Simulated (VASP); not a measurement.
Level of theory: PBEsol GGA, VASP's PBE PAW potentials (set 64) (plane waves; VASP).

VASP input:

File POSCAR:
```
CaGaSi
1
    3.9226639319    -0.0000000000    -0.0000000000
   -1.9613319660     3.3971265092    -0.0000000000
    0.0000000000    -0.0000000000     3.7611234387
Ca Ga Si
1 1 1
Direct
  0.6666670000   0.3333330000   0.0000000000
  0.0000000000   0.0000000000   0.5000000000
  0.3333330000   0.6666670000   0.5000000000
```

File KPOINTS:
```
Automatic mesh
0
gamma
8 8 8
```

### INCAR
```
SYSTEM=CaGaSi
PREC=Accurate; ENCUT=480; LREAL=.FALSE.
LASPH=.TRUE.
EDIFF=1E-7; NELM=100; ALGO=Normal
LMAXMIX=4
ISMEAR=1; SIGMA=0.1
GGA=PS
IBRION=2; NSW=40; ISIF=3
EDIFFG=-0.01; PSTRESS=200
LWAVE=.FALSE.; LCHARG=.FALSE.
```

POTCAR, in this order: Ca_sv Ga_d Si (PBE.64 set). Program: vasp_std.

The run wrote:

OUTCAR:
```
 ion  position               nearest neighbor table
   1  0.667  0.333  0.000-   3 2.94   3 2.94   3 2.94   3 2.94   2 2.94   2 2.94   2 2.94   2 2.94
                             2 2.94   2 2.94   3 2.94   3 2.94
   2  0.000  0.000  0.500-   3 2.26   3 2.26   3 2.26   1 2.94   1 2.94   1 2.94   1 2.94   1 2.94
                             1 2.94
   3  0.333  0.667  0.500-   2 2.26   2 2.26   2 2.26   1 2.94   1 2.94   1 2.94   1 2.94   1 2.94
                             1 2.94
  LATTYP: Found a hexagonal cell.
 ALAT       =     3.9226639319
 C/A-ratio  =     0.9588186763
 Subroutine PRICEL returns:
 Original cell was already a primitive cell.
 Subroutine GETGRP returns: Found 12 space group operations
The static configuration has the point symmetry D_3h.
The dynamic configuration has the point symmetry D_3h.
 Subroutine INISYM returns: Found 12 space group operations
 Subroutine IBZKPT returns following result:
 Found     50 irreducible k-points:

 Following reciprocal coordinates:
            Coordinates               Weight
  0.000000  0.000000  0.000000      1.000000
  0.125000  0.000000  0.000000      6.000000
  0.250000  0.000000  0.000000      6.000000
  0.375000 -0.000000  0.000000      6.000000
  0.500000  0.000000  0.000000      3.000000
  0.125000  0.125000  0.000000      6.000000
  0.250000  0.125000  0.000000     12.000000
  0.375000  0.125000  0.000000     12.000000
  0.250000  0.250000  0.000000      6.000000
  0.375000  0.250000  0.000000      6.000000
  0.000000  0.000000  0.125000      2.000000
  0.125000  0.000000  0.125000     12.000000
  0.250000  0.000000  0.125000     12.000000
  0.375000 -0.000000  0.125000     12.000000
  0.500000  0.000000  0.125000      6.000000
  0.125000  0.125000  0.125000     12.000000
  0.250000  0.125000  0.125000     24.000000
  0.375000  0.125000  0.125000     24.000000
  0.250000  0.250000  0.125000     12.000000
...
```

OSZICAR:
```
       N       E                     dE             d eps       ncg     rms          rms(c)
DAV:   1     0.177996588883E+03    0.17800E+03   -0.13350E+04  1700   0.206E+03
DAV:   2     0.613777507014E+00   -0.17738E+03   -0.17542E+03  1700   0.416E+02
DAV:   3    -0.120651681842E+02   -0.12679E+02   -0.12568E+02  3193   0.102E+02
DAV:   4    -0.123520341363E+02   -0.28687E+00   -0.28649E+00  2099   0.124E+01
DAV:   5    -0.123664418603E+02   -0.14408E-01   -0.14402E-01  2841   0.207E+00    0.554E+00
DAV:   6    -0.121285319369E+02    0.23791E+00   -0.57296E-01  2099   0.142E+01    0.315E+00
DAV:   7    -0.120709408570E+02    0.57591E-01   -0.93239E-02  2360   0.322E+00    0.809E-01
DAV:   8    -0.120652957884E+02    0.56451E-02   -0.13096E-02  2345   0.146E+00    0.973E-02
DAV:   9    -0.120652642991E+02    0.31489E-04   -0.81122E-04  2692   0.367E-01    0.660E-02
DAV:  10    -0.120652690091E+02   -0.47100E-05   -0.12364E-04  2700   0.980E-02    0.141E-02
DAV:  11    -0.120652656516E+02    0.33575E-05   -0.18462E-05  2397   0.303E-02    0.733E-03
DAV:  12    -0.120652658676E+02   -0.21604E-06   -0.10890E-06  2381   0.123E-02    0.165E-03
DAV:  13    -0.120652658123E+02    0.55349E-07   -0.26296E-07  1607   0.302E-03
   1 F= -.58087892E+01 E0= -.58089441E+01  d E =-.580879E+01
```

**OUTCAR**
```
------------------------ aborting loop because EDIFF is reached ----------------------------------------
  FORCE on cell =-STRESS in cart. coord.  units (eV):
  Direction    XX          YY          ZZ          XY          YZ          ZX
  --------------------------------------------------------------------------------------
  Total        6.2513240      6.2513236      6.2418498     -0.0000000     -0.0000000      0.0000000
  in kB      199.8352896    199.8352771    199.5324291     -0.0000000     -0.0000000      0.0000000
  external PRESSURE =      -0.2656681 kB  Pullay stress =     200.0000000 kB
  volume of cell :       50.12
      direct lattice vectors                 reciprocal lattice vectors
     3.922663932  0.000000000  0.000000000     0.254928798  0.147183215  0.000000000
    -1.961331966  3.397126509  0.000000000     0.000000000  0.294366429  0.000000000
     0.000000000  0.000000000  3.761123439     0.000000000  0.000000000  0.265878006
  FREE ENERGIE OF THE ION-ELECTRON SYSTEM (eV)
  ---------------------------------------------------
  free  energy   TOTEN  =       -12.0652658123 eV

  energy  without entropy=      -12.0657302879  energy(sigma->0) =      -12.06542064
  enthalpy is  TOTEN    =        -5.8087892372 eV   P V=        6.2564765751

 reached required accuracy - stopping structural energy minimisation
```
(Selected blocks of OUTCAR.)

The structure comes from a computed database's CaGaSi entry (P-6m2); how it stands against other phases isn't given here. It was relaxed first under an external pressure of 20 GPa. The electron count is odd and the run is not spin-polarised, which forces a metal.
